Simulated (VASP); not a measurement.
Mg2TeS:

```
Mg Te S
1.0
     3.61280    0.00000    0.00000
    -1.80640    3.12878    0.00000
     0.00000    0.00000   16.39511
Mg Te S
4 2 2
Cartesian
  1.8064 1.0429 15.0206
  0.0000 2.0859 1.3745
  0.0000 2.0859 6.8231
  1.8064 1.0429 9.5721
  1.8064 1.0429 4.0988
  0.0000 2.0859 12.2963
  0.0000 0.0000 0.0000
  0.0000 0.0000 8.1976
```

The cell was built by a generator and needn't be a form met in nature.

| Quantity | Value |
| --- | --- |
| Program | VASP 6.6.1 |
| Task | relaxation of cell and atoms |
| Functional | PBE |
| Potentials or basis | VASP PAW PBE potentials, release 64 (Mg, Te, S) |
| Cutoff | 520 eV |
| k mesh | 5 × 5 × 1 |
| Occupations | gaussian, width 0.15 eV |
| Spin | no spin polarisation |

At the start: pressure 1.0 GPa; volume 23.17 Å³/atom.

Task: Where does the relaxation end?

Result: Over 9 steps the energy falls by 470.0 meV/atom and the volume is 22.24 Å³/atom (-4.0 %); space group P6_3/mmc (No. 194, to 0.05 Å).

The path:
```tsv
step	energy change (eV)	largest force (eV/Å)	pressure (GPa)	volume (Å³)
1	0.0000	1.7956	1.03	185.32
2	-0.8919	1.3330	-0.98	189.12
3	-2.6824	0.7315	-4.40	196.45
4	-2.0092	1.5884	-4.66	203.63
5	-3.1806	0.4726	-5.39	199.94
6	-3.7331	0.1812	-0.34	178.18
7	-3.7384	0.1102	-0.86	179.81
8	-3.7382	0.0882	-1.01	180.21
9	-3.7597	0.0006	-0.34	177.92
```

Final structure:
```xyz
8
Lattice="3.9851 0.0000 0.0000 -1.9925 3.4512 0.0000 0.0000 0.0000 12.9367" Properties=species:S:1:pos:R:3 pbc="T T T"
Mg    1.9925    1.1504   11.4865
Mg    0.0000    2.3008    1.4503
Mg    0.0000    2.3008    5.0181
Mg    1.9925    1.1504    7.9186
Te    1.9925    1.1504    3.2342
Te    0.0000    2.3008    9.7025
S    -1.9925    3.4512    0.0000
S    -1.9925    3.4512    6.4684
```

Time and hardware: the PBE cell relaxation behind this (8 atoms in its input) took 53 s (wall time) on one MPI rank of Intel Xeon 6975P-C (Granite Rapids). Command: `mpirun -np 1 vasp_std > vasp.out`. The host was shared with other jobs.
